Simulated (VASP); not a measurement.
Calculation: PBEsol GGA, VASP's PBE PAW potentials (set 64) (plane waves; VASP).

VASP ran on this input.

KPOINTS:
```
Automatic mesh
0
Gamma
10 10 10
0 0 0
```

### INCAR
```
# general
SYSTEM  = HgSe
PREC    = Accurate
ENCUT   = 520
LREAL   = .FALSE.
LASPH   = .TRUE.

# electronic loop
EDIFF   = 1E-7
NELM    = 100
ALGO    = Normal
LMAXMIX = 6

# smearing
ISMEAR  = 1
SIGMA   = 0.1

# functional
GGA     = PS

# ions
ISIF    = 2

# output
LWAVE   = .FALSE.
LCHARG  = .FALSE.
```

### POSCAR
```
HgSe
1
    0.0000000000     3.0099010436     3.0099010436
    3.0099010436     0.0000000000     3.0099010436
    3.0099010436     3.0099010436     0.0000000000
Hg Se
1 1
Direct
  0.0000000000   0.0000000000   0.0000000000
  0.2500000000   0.2500000000   0.2500000000
```

POTCAR, in this order: Hg Se (PBE.64 set). Program: vasp_std.

Unless said otherwise, spin-orbit coupling is left out, though it shifts the bands of the heavy elements here.

What does the run give for the energy per atom (σ→0), pressure, band gap (on the k-mesh)?

| Item | Value |
|---|---|
| energy per atom (σ→0) | -2.386 eV/atom |
| band gap (on the k-mesh) | none (metal, semimetal or under 0.01 eV) |
| pressure | 3.71 GPa |

OSZICAR:
```
...
DAV:   8    -0.477210750443E+01    0.24716E-02   -0.21360E-02  1272   0.218E+00    0.240E-01
DAV:   9    -0.477177449247E+01    0.33301E-03   -0.23310E-03  1407   0.805E-01    0.791E-02
DAV:  10    -0.477176597774E+01    0.85147E-05   -0.15614E-04  1292   0.157E-01    0.299E-02
DAV:  11    -0.477177436715E+01   -0.83894E-05   -0.63642E-05  1337   0.112E-01    0.266E-02
DAV:  12    -0.477177037158E+01    0.39956E-05   -0.17228E-05  1362   0.673E-02    0.596E-03
DAV:  13    -0.477177041645E+01   -0.44871E-07   -0.11995E-06  1287   0.806E-03    0.406E-03
DAV:  14    -0.477177045217E+01   -0.35719E-07   -0.11345E-07  1031   0.403E-03
   1 F= -.47717705E+01 E0= -.47718435E+01  d E =0.219000E-03
```

The compound is HgSe in the zinc blende structure. This cell is one point of a volume scan, at 0.94 of the reference volume.
